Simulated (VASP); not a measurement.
A convergence study with VASP on KTaO$_{3}$ (cubic perovskite): one setting is varied, all else stays as given below, so the limit is that of these other settings. ε∞ is the independent-particle value.

```
KTaO3
1.0
    3.99000     0.00000     0.00000
    0.00000     3.99000     0.00000
    0.00000     0.00000     3.99000
K Ta O
1 1 3
Direct
  0.00000   0.00000   0.00000
  0.50000   0.50000   0.50000
  0.50000   0.00000   0.50000
  0.00000   0.50000   0.50000
  0.50000   0.50000   0.00000
```

The numbers are results of PBE GGA, VASP's PBE PAW potentials (set 64) (plane waves; VASP), not measurements. The tightest run used: 700 eV cut-off, 4×4×4 Γ-centred mesh, Gaussian smearing of 0.050 eV, potentials K_sv Ta_pv O.

```
setting      mean ε∞  bands
-----------  -------  -----
NBANDS = 20     2.76     20
NBANDS = 21     3.36     21
NBANDS = 23     4.64     23
NBANDS = 27     5.34     27
```

Q: These are the cheaper rows. Estimate the results at NBANDS = 147, and how far the last row shown lies from them.

A: 
```json
[
 {"quantity": "mean ε∞", "tightest run": "6.04", "last row shown is off by": "-0.69"}
]
```

Left out are rungs that failed or repeat a setting and relaxations that didn't move; long series are thinned to 24 rows.

The compound is KTaO3 in the cubic perovskite structure. The cell was not relaxed at this level.
